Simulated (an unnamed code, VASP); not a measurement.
# Cross-check of SnS2 between VASP and the unnamed code

One calculation is typed for both programs; each brings its own data sets. How far apart do they land? Of the first pair: The structure shown is the start of the unnamed-code relaxation below; VASP solves that cell, so the two are compared at the walk's first step.

Method: plane waves, with VASP 6.6.1 beside it; PBE with D3(BJ), in the unnamed code.

### Step 1. Set-up

The structure is trigonal, space group P-3m1 (No. 164). The conventional cell has a = 3.675 Å, b = 3.675 Å, c = 5.900 Å, α = 90.00°, β = 90.00°, γ = 120.00°. Nearest to S lie 3 Sn at 2.59 Å. Nearest to Sn lie 6 S at 2.59 Å. Farther neighbours and most contacts between anions are not listed.

### Step 2. The unnamed code: relaxation, PBE with D3(BJ)

The unnamed code runs on its default PAW (the set named soft_2) files.

The two programs are compared at the cell with which this relaxation starts, whose forces are those of its first step.

The input, input.yaml:

```yaml
crystal:
  lattice:
    - [3.675, 0.0, 0.0]
    - [-1.8375, 3.1826433589, 0.0]
    - [0.0, 0.0, 5.9]
  atoms:
    - { symbol: S, position: [0.3333333333, 0.6666666667, 0.0] }
    - { symbol: Sn, position: [0.0, 0.0, 0.2508474576] }
    - { symbol: S, position: [0.6666666667, 0.3333333333, 0.5016949153] }
kpoints:
  mp_grid: { grid: [8, 8, 4] }
scf:
  occupations: { method: fixed }
  max_iter: 120
hamiltonian:
  xc: pbe
  dispersion: d3bj
output: {}
relax:
  f_tol: 0.01
  max_steps: 40
  cell: { fix: [a, b, angles] }
```

Launch:

```
dft run input.yaml --threads 4 --pin off --max-ram 10240MiB --backend cpu --events-out ev --progress --plain --runs-dir out
```

Numbers of over 12 decimals in the logs are rounded to 6 here.

The program printed:

```text
Engine: dft, x86_64-unknown-linux-gnu
Pseudopotentials: kind: paw
Pseudopotential: S, paw, valence charge 6, recommended cutoff 420 eV (normal), S.paw
Pseudopotential: Sn, paw, valence charge 14, recommended cutoff 420 eV (normal), Sn.paw
Functional definition: PBE
  parameter kappa = 0.804
  parameter beta = 0.066725
  exchange = pbe_x(kappa = kappa, mu = beta*pi^2/3)
  correlation = pbe_c(beta = beta)
Crystal: 3 atoms, lattice volume = 69.008 Å³
Basis set: ecut = 420 eV, 1363 PW (Γ), exchange–correlation on 50×50×80 points (8 copies of the dense FFT grid, shifted against one another)
Bands: 17, of which v1, the nominal top of the filled ones, is band 13 counted from 1 (12 counted from 0)
Symmetry: 12 space group operations
Space group: P-3m1 (ITA 164), of the structure as read, at distance tolerance 4.1e-5 Å
k-points: 35 of 256
Non-local potential: S, projectors of the file, l = 0: 2, l = 1: 2, l = 2: 2
Non-local potential: Sn, projectors of the file, l = 0: 2, l = 1: 2, l = 2: 2, l = 3: 2
PAW form: soft (Blöchl's): semilocal exchange-correlation on the pseudo side does not see the compensation charge
PAW one-centre angular grid: S, 110 points (default); XC on 64 Gauss nodes
PAW one-centre angular grid: Sn, 590 points (default); XC on 64 Gauss nodes
Initial density: superposition of atomic densities (neutral atoms: chi_scale 0, normalization atom), corrected by the library's trained network
Initial wavefunctions: pseudopotential atomic-orbital guess
Functional: x = pbe(κ = 0.804, μ = 0.219515), c = pbe(β = 0.066725)
SCF iter   1: F=—  HF=-7830.397613 eV  |F-HF|=—  |Δ(HF+E_count)|=         —  Δρ=1.11e-3  dr2=5.06e-4  ethr=1.77e-3  ⟨swp⟩=5.0  Hψ=2800  notcnv=0  defer=67
preconditioner: auto → Resta (q_TF=auto, 2.319 Å⁻¹)  ε∞=3.0  [insulator: Δε(μ)=1.391 eV  Ē_g=16.001 eV  n_scr=22 (ndim 8)  ℏωp=22.8 eV  f_vac=0.024  ε∞_Penn≈3.0]
SCF iter   2: F=—  HF=-7830.397122 eV  |F-HF|=—  |Δ(HF+E_count)|=   4.91e-4  Δρ=5.99e-4  dr2=2.23e-4  ethr=1.95e-6  ⟨swp⟩=2.0  Hψ=1400  notcnv=0  defer=70
SCF iter   3: F=—  HF=-7830.397311 eV  |F-HF|=—  |Δ(HF+E_count)|=   1.89e-4  Δρ=3.75e-4  dr2=7.76e-5  ethr=8.58e-7  ⟨swp⟩=2.0  Hψ=1120  notcnv=0  defer=70
SCF iter   4: F=—  HF=-7830.397342 eV  |F-HF|=—  |Δ(HF+E_count)|=   3.13e-5  Δρ=1.53e-4  dr2=1.35e-5  ethr=2.98e-7  ⟨swp⟩=2.2  Hψ=814  notcnv=0  defer=67
SCF iter   5: F=—  HF=-7830.397337 eV  |F-HF|=—  |Δ(HF+E_count)|=   4.76e-6  Δρ=2.99e-5  dr2=1.19e-6  ethr=5.19e-8  ⟨swp⟩=2.0  Hψ=1050  notcnv=0  defer=70
SCF iter   6: F=—  HF=-7830.397337 eV  |F-HF|=—  |Δ(HF+E_count)|=   1.82e-7  Δρ=1.95e-5  dr2=2.69e-7  ethr=4.59e-9  ⟨swp⟩=2.1  Hψ=695  notcnv=0  defer=70
SCF iter   7: F=-7830.397337 eV  HF=-7830.397337 eV  |F-HF|=2.41e-8  |Δ(HF+E_count)|=   8.95e-8  Δρ=6.07e-6  dr2=2.63e-8  ethr=3.85e-10  ⟨swp⟩=4.9  Hψ=2031  notcnv=0
SCF 1 converged in 7 iterations: F = -7830.397337 eV  dr2 = 2.63e-8
  greatest PAW one-centre occupation: 0.993 electrons in one spin orbital (limit 2), on the Sn atom at site 1 (counted from 0), in its partial waves of l = 2
relax step   1: F+E_penalty+E_count = -7830.39733704 eV  Δ(F+E_penalty+E_count) = +0.000e0 eV  max|allowed force component| = 1.201e-2 eV/Å  Δτ_max = 0.0000 Å  P = -0.479 GPa  Ω = 69.008 Å³  fix = [a, b, alpha, beta, gamma]  reactions: a -0.453, b -0.453 GPa  (7 SCF iters, dr2 threshold 1.00e-7 eV, accepted)
[...]
relax step   3: F+E_penalty+E_count = -7830.39940784 eV  Δ(F+E_penalty+E_count) = -3.227e-4 eV  max|allowed force component| = 1.470e-2 eV/Å  Δτ_max = 0.0111 Å  P = -0.185 GPa  Ω = 67.750 Å³  energy of the carried Pulay correction = +3.265e-4 eV  fix = [a, b, alpha, beta, gamma]  reactions: a -0.248, b -0.248 GPa  (5 SCF iters, dr2 threshold 5.53e-8 eV, accepted)
[...]
relax step   4: F+E_penalty+E_count = -7830.39941241 eV  Δ(F+E_penalty+E_count) = -4.563e-6 eV  max|allowed force component| = 9.460e-3 eV/Å  Δτ_max = 0.0032 Å  P = -0.106 GPa  Ω = 67.801 Å³  energy of the carried Pulay correction = +3.131e-4 eV  fix = [a, b, alpha, beta, gamma]  reactions: a -0.193, b -0.193 GPa  (4 SCF iters, dr2 threshold 1.35e-8 eV, accepted)
[...]
relax step   5: F+E_penalty+E_count = -7830.39941634 eV  Δ(F+E_penalty+E_count) = -3.931e-6 eV  max|allowed force component| = 3.362e-5 eV/Å  Δτ_max = 0.0005 Å  P = -0.147 GPa  Ω = 67.819 Å³  energy of the carried Pulay correction = +3.084e-4 eV  fix = [a, b, alpha, beta, gamma]  reactions: a -0.222, b -0.222 GPa  (3 SCF iters, dr2 threshold 1.13e-8 eV, accepted)
[...]
relax step   6: F+E_penalty+E_count = -7830.39915260 eV  Δ(F+E_penalty+E_count) = +2.637e-4 eV  max|allowed force component| = 1.485e-4 eV/Å  Δτ_max = 0.0000 Å  P = -0.148 GPa  Ω = 67.819 Å³  fix = [a, b, alpha, beta, gamma]  reactions: a -0.221, b -0.221 GPa  stress off target by 1.79e-3 GPa on what of the cell is left free  SCF on the basis re-selected at this cell (its energy is not comparable with the rows above)  (5 SCF iters)
basis re-selected at this cell: Δ(F+E_penalty+E_count) = +2.637e-4 eV, ΔP = -0.001 GPa vs the last step (what re-selecting the basis moved, of the pressure what is left beyond the Pulay correction that the steps carried, after the strain that the cell walked since its last selection, with what the two solves' SCF thresholds leave and, on support functions, any second-order correction that the steps lacked; it is no m [...]
SCF converged after 5 iterations
Free energy (F): -7830.399153 eV
Harris-Foulkes:  -7830.399153 eV  (|F-HF|=1.09e-11)
Internal energy: -7830.399153 eV  (E = F + TS)
E sigma→0 (E₀):  -7830.399153 eV
Fermi energy:    6.674656 eV
--- Per-component energies (eV) ---
  E_band       = -117.525570
  E_kinetic    = 400.487165
  E_local      = -1540.660806  (includes V_loc(G=0)·N_el)
  E_nonlocal   = 27.010118
  E_hartree    = 819.631533
  E_xc         = -574.738985
  E_vxc        = -268.793504  (∫ρ·V_xc dr)
  E_paw        = -5343.164583  (= ΣΔE_a)
  E_vpaw       = -374.831599  (= ΣTr[D̂ρ^β])
  E_aug_tail   = 0.000003  (compensation charges beyond the density's cutoff)
  E_ewald      = -1617.980627
  E_disp       = -0.982971  (pairwise vdW)
  E_smearing   = -0.000000  (= −TS)
  E_closure    = -0.000000  (closes the sum)
  Σ components = -7830.399153   (vs F -7830.399153, Δ=0.00e0)
--- Forces (eV/Å), atoms counted from 1 ---
  atom   1  S     -0.00000000     0.00000000    -0.00014853
  atom   2  Sn     0.00000000     0.00000000     0.00000000
  atom   3  S     -0.00000000    -0.00000000     0.00014853
  max |Σ_I F_I| component: 3.70e-17 eV/Å
--- Stress (GPa, compression-positive) ---
       -0.221227       0.000000      -0.000000
        0.000000      -0.221227      -0.000000
       -0.000000      -0.000000      -0.001787
  P = ⅓ Tr σ = -0.1481 GPa (-1.481 kbar)
--- Relaxed structure (5 steps of the walk, 5 accepted, 1 SCFs on fresh bases) ---
  F+E_penalty+E_count = -7830.39915260 eV   max|allowed force component| = 1.485e-4 eV/Å   (the final SCF, on the basis selected at the relaxed cell)
  cell:  # Å, volume = 67.8189 Å³
    - [3.675000, 0, 0]
    - [-1.837500, 3.182643, 0]
    - [0, 0, 5.798361]
  atoms:
    - { symbol: S, position: [0.333333, 0.666667, -0.00375316] }
    - { symbol: Sn, position: [0, 0, 0.250847] }
    - { symbol: S, position: [0.666667, 0.333333, 0.505448] }
```

Elapsed: 3.1 s, on 4 threads of Intel Xeon Platinum 8488C (Sapphire Rapids), shared host; peak memory 0.44 GiB.

### Step 3. VASP: single point, PBE with D3(BJ), start cell, pair 1

The same cell, functional and mesh now go to VASP, with its own data sets.

Lines of VASP's logs that name or quote its potential files are left out.

The input, INCAR:

```
SYSTEM = SnS2
PREC = Accurate
ENCUT = 400
EDIFF = 1E-06
NELM = 120
ISMEAR = 0
SIGMA = 0.01
LREAL = .FALSE.
ALGO = Normal
GGA = PE
IVDW = 12
NBANDS = 19
LORBIT = 11
LWAVE = .FALSE.
LCHARG = .FALSE.
ISIF = 2
LASPH = .TRUE.
GGA_COMPAT = .FALSE.
EFERMI = MIDGAP
```

The input, POSCAR:

```
SnS2
1.0
    3.6750000000      0.0000000000      0.0000000000
   -1.8375000000      3.1826430000      0.0000000000
    0.0000000000      0.0000000000      5.9000000000
S Sn
2 1
Direct
    0.3333333333      0.6666666667      0.0000000000
    0.6666666667      0.3333333333      0.5016949153
    0.0000000000      0.0000000000      0.2508474576
```

The input, KPOINTS:

```
Automatic mesh
0
Gamma
8 8 4
0 0 0
```

Potentials, in the order of the species: S and Sn_d (PBE family, release 64).

Launch:

```
mpirun -np 1 vasp_std
```

The program printed:

```text
[banner, memory and clock lines left out]
running    1 mpi-ranks, on    1 nodes
 distrk:  each k-point on    1 cores,    1 groups
 distr:  one band on    1 cores,    1 groups

 POSCAR found type information on POSCAR S Sn
 POSCAR found :  2 types and       3 ions
 LDA part: xc-table for (Slater+PW92), standard interpolation
 POSCAR, INCAR and KPOINTS ok, starting setup
 FFT: planning ... GRIDC
 FFT: planning ... GRID_SOFT
 FFT: planning ... GRID
 WAVECAR not read
 entering main loop
       N       E                     dE             d eps       ncg     rms          rms(c)
DAV:   1     0.195860513747E+03    0.19586E+03   -0.11170E+04  1348   0.142E+03
DAV:   2     0.841749112312E+01   -0.18744E+03   -0.18117E+03  1428   0.369E+02
DAV:   3    -0.129957451044E+02   -0.21413E+02   -0.21095E+02  1713   0.115E+02
DAV:   4    -0.136571282330E+02   -0.66138E+00   -0.66038E+00  1583   0.217E+01
DAV:   5    -0.136738453025E+02   -0.16717E-01   -0.16715E-01  1825   0.356E+00    0.854E+00
DAV:   6    -0.131942296498E+02    0.47962E+00   -0.10313E+00  2024   0.110E+01    0.617E+00
DAV:   7    -0.131718203044E+02    0.22409E-01   -0.28778E-01  1625   0.341E+00    0.206E+00
DAV:   8    -0.131714479805E+02    0.37232E-03   -0.27056E-02  1769   0.162E+00    0.631E-01
DAV:   9    -0.131718624125E+02   -0.41443E-03   -0.28898E-03  1567   0.409E-01    0.162E-01
DAV:  10    -0.131718600098E+02    0.24026E-05   -0.36896E-04  1712   0.132E-01    0.749E-02
DAV:  11    -0.131719146567E+02   -0.54647E-04   -0.82977E-05  1453   0.561E-02    0.248E-02
DAV:  12    -0.131719140436E+02    0.61310E-06   -0.36294E-06  1704   0.133E-02
   1 F= -.14136043E+02 E0= -.14136043E+02  d E =0.000000E+00
```

OUTCAR, selected parts (step 3):

```text
ion  position               nearest neighbor table
   1  0.333  0.667  0.000-   3 2.59   3 2.59   3 2.59
   2  0.667  0.333  0.502-   3 2.59   3 2.59   3 2.59
   3  0.000  0.000  0.251-   1 2.59   2 2.59   1 2.59   1 2.59   2 2.59   2 2.59

  LATTYP: Found a hexagonal cell.
 ALAT       =     3.6750000000
 C/A-ratio  =     1.6054421769

 Subroutine GETGRP returns: Found 12 space group operations
 (whereof  6 operations were pure point group operations)

The static configuration has the point symmetry C_3v.
 The point group associated with its full space group is D_3d.

 Found     35 irreducible k-points:

   k-points           NKPTS =     35   k-points in BZ     NKDIM =     35   number of bands    NBANDS=     19

   dimension x,y,z NGX =    24 NGY =   24 NGZ =   40
   dimension x,y,z NGXF=    48 NGYF=   48 NGZF=   80

   ENCUT  =  400.0 eV  29.40 Ry    5.42 a.u.   5.99  5.99  9.62*2*pi/ulx,y,z

   NELECT =      26.0000    total number of electrons

 k-points in reciprocal lattice and weights: Automatic mesh
   0.00000000  0.00000000  0.00000000       0.004
   0.12500000 -0.00000000  0.00000000       0.023
   0.25000000 -0.00000000  0.00000000       0.023
   0.37500000  0.00000000  0.00000000       0.023
   0.50000000 -0.00000000  0.00000000       0.012
   0.12500000  0.12500000  0.00000000       0.023
   0.25000000  0.12500000  0.00000000       0.047
   0.37500000  0.12500000  0.00000000       0.047
   0.25000000  0.25000000  0.00000000       0.023
[...]
0.25000000  0.25000000  0.50000000       0.023
   0.37500000  0.25000000  0.50000000       0.023

 average (electrostatic) potential at core
       1 -85.9397       2 -85.9397       3-101.9913

 E-fermi :   5.2325

 k-point     1 :       0.0000    0.0000    0.0000
  band No.  band energies     occupation
    ...
      9       3.8906      2.00000
     10       3.8906      2.00000
     11       4.1489      2.00000
     12       4.1489      2.00000
     13       4.5304      2.00000
     14       6.3319      0.00000
     15       8.1449      0.00000
     16       9.9077      0.00000
     17       9.9077      0.00000
     18      13.4885      0.00000
    ...

 k-point     2 :       0.1250   -0.0000    0.0000
  band No.  band energies     occupation
    ...
      9       2.6268      2.00000
     10       3.3761      2.00000
     11       3.5399      2.00000
     12       4.3594      2.00000
     13       4.5238      2.00000
     14       7.1079      0.00000
     15       8.8236      0.00000
     16       9.6681      0.00000
     17      10.2004      0.00000
     18      12.8792      0.00000
    ...

 k-point     3 :       0.2500   -0.0000    0.0000
  band No.  band energies     occupation
    ...
      9       1.1557      2.00000
     10       2.3997      2.00000
     11       2.7033      2.00000
     12       4.3422      2.00000
     13       4.3710      2.00000
     14       7.0465      0.00000
     15       9.1518      0.00000
     16      10.6072      0.00000
     17      10.7426      0.00000
     18      11.6982      0.00000
    ...

 Edisp (eV)   -0.96413

  Total      -0.24441    -0.24441    -0.26165     0.00000     0.00000     0.00000
  in kB      -5.67468    -5.67467    -6.07484     0.00000     0.00000     0.00000
  external pressure =       -5.81 kB  Pullay stress =        0.00 kB

  energy-cutoff  :      400.00
  volume of cell :       69.01
      direct lattice vectors                 reciprocal lattice vectors
     3.675000000  0.000000000  0.000000000     0.272108844  0.157102132  0.000000000
    -1.837500000  3.182643000  0.000000000     0.000000000  0.314204264  0.000000000
     0.000000000  0.000000000  5.900000000     0.000000000  0.000000000  0.169491525

 POSITION                                       TOTAL-FORCE (eV/Angst)
 -----------------------------------------------------------------------------------
     -0.00000      2.12176      0.00000        -0.000000     -0.000000      0.017581
      1.83750      1.06088      2.96000         0.000000      0.000000     -0.017581
      0.00000      0.00000      1.48000        -0.000000     -0.000000      0.000000
 -----------------------------------------------------------------------------------
    total drift:                                0.000000     -0.000000      0.000031

  FREE ENERGIE OF THE ION-ELECTRON SYSTEM (eV)
  ---------------------------------------------------
  free  energy   TOTEN  =       -14.1360427824 eV

  energy  without entropy=      -14.1360427824  energy(sigma->0) =      -14.13604278

 total charge
# of ion       s       p       d       tot
------------------------------------------
    1        1.367   2.330   0.000   3.696
    2        1.367   2.330   0.000   3.696
    3        1.022   1.024  10.136  12.183
--------------------------------------------------
tot          3.755   5.684  10.136  19.575

[... 3 further parts left out ...]
```

The run ends at a pressure of -0.58 GPa, with forces up to 0.018 eV/Å.

### Step 4. Differences

Known differences besides the potentials themselves: fixed occupations in the unnamed code, narrow Gaussian smearing in VASP; the cutoff is 420 eV in the unnamed code and 400 eV in VASP. Total energies have different zeros and are not compared.

The largest component of a force difference here is 6 meV/Å.

### Step 5. The unnamed code: relaxation, PBE with D3(BJ)

This run makes the geometry at which the two programs are then compared. The cell compared in this pair holds 67.82 Å³, against 69.01 Å³ for the pair before.

The structure compared here is the end of the unnamed-code relaxation.

This is the run of step 2 again, met here at its other cell.

### Step 6. VASP: single point, PBE with D3(BJ), cell relaxed in part, pair 2

The same cell, functional and mesh now go to VASP, with its own data sets.

Edit INCAR of step 3 so:

```diff
@@ -2,3 +2,3 @@
 PREC = Accurate
-ENCUT = 400
+ENCUT = 500
 EDIFF = 1E-06
```

The input, POSCAR:

```
SnS2
1.0
    3.6750000000      0.0000000000      0.0000000000
   -1.8375000000      3.1826433589      0.0000000000
    0.0000000000      0.0000000000      5.7983611382
S Sn
2 1
Direct
    0.3333333333      0.6666666667      0.9962468401
    0.6666666667      0.3333333333      0.5054480752
    0.0000000000      0.0000000000      0.2508474576
```

KPOINTS is that of step 3.

Launch:

```
mpirun -np 1 vasp_std
```

The program printed:

```text
[... set-up lines as in an earlier step ...]
 entering main loop
       N       E                     dE             d eps       ncg     rms          rms(c)
DAV:   1     0.208286185889E+03    0.20829E+03   -0.12514E+04  1360   0.165E+03
DAV:   2     0.990278463626E+01   -0.19838E+03   -0.19213E+03  1441   0.402E+02
DAV:   3    -0.128428732075E+02   -0.22746E+02   -0.22450E+02  1628   0.120E+02
DAV:   4    -0.136369135173E+02   -0.79404E+00   -0.79234E+00  1653   0.237E+01
[...]
DAV:  10    -0.131548540686E+02    0.33131E-05   -0.37138E-04  1725   0.135E-01    0.746E-02
DAV:  11    -0.131549086332E+02   -0.54565E-04   -0.81441E-05  1450   0.562E-02    0.236E-02
DAV:  12    -0.131549083769E+02    0.25634E-06   -0.36184E-06  1703   0.134E-02
   1 F= -.14137646E+02 E0= -.14137646E+02  d E =0.000000E+00
```

From OUTCAR (step 6):

```text
 Edisp (eV)   -0.98274

  Total      -0.14515    -0.14515    -0.03556     0.00000     0.00000     0.00000
  in kB      -3.42901    -3.42901    -0.83999     0.00000     0.00000     0.00000
  external pressure =       -2.57 kB  Pullay stress =        0.00 kB

 POSITION                                       TOTAL-FORCE (eV/Angst)
 -----------------------------------------------------------------------------------
     -0.00000      2.12176      5.77660        -0.000000      0.000000      0.006985
      1.83750      1.06088      2.93077         0.000000     -0.000000     -0.006985
      0.00000      0.00000      1.45450        -0.000000      0.000000      0.000000
 -----------------------------------------------------------------------------------
    total drift:                                0.000000      0.000000      0.000003

  FREE ENERGIE OF THE ION-ELECTRON SYSTEM (eV)
  ---------------------------------------------------
  free  energy   TOTEN  =       -14.1376456469 eV

  energy  without entropy=      -14.1376456469  energy(sigma->0) =      -14.13764565

[... 1 part as in an earlier step ...]

[... 2 further parts left out ...]
[key lines of the parts left out:]
E-fermi :   5.4889
```

The run ends at a pressure of -0.26 GPa, with forces up to 0.0070 eV/Å.

### Step 7. Side by side

What differs besides the data sets and the points named for the pairs above, as far as they apply: the cutoff is 420 eV in the unnamed code and 500 eV in VASP; the unnamed code's pressure holds a Pulay correction, VASP's none. Total energies have different zeros and are not compared.

Compared:

```tsv
quantity	unnamed code	VASP	difference
pressure (GPa)	-0.15	-0.26	+0.11
gap on the k mesh (eV)	1.303	1.319	-0.015
```

The largest component of a force difference here is 7 meV/Å. A gap on the mesh is an upper bound, since the band edges may lie between its points.

### Step 8. Results

| Property | Result |
| --- | --- |
| r.m.s. force difference (single point, PBE with D3(BJ), start cell, pair 1) | 2.6 meV/Å |
| difference in gap on the k mesh (single point, PBE with D3(BJ), cell relaxed in part, pair 2) | -0.015 eV |

**Reading.** The r.m.s. force difference is 2.6 meV/Å (single point, PBE with D3(BJ), start cell, pair 1), within the 12 meV/Å picked in this series as the mark of a large difference. How closely two codes agree says nothing of how well the functional describes the real material.

[Lines on the potential files, build, host, timing and source positions are cut from VASP's logs without a mark.]

[Logs are printed without paths, hosts, clocks, repeated set-up lines and the standing remarks that a program may print on its own settings, such as how far it seeks lower states.]

[Hosts, paths, dates, database ids (printed as entryN), source tags and the programs' standing remarks are cut or masked in the printed files.]

[VASP runs that did not converge can be left out without a line of their own.]
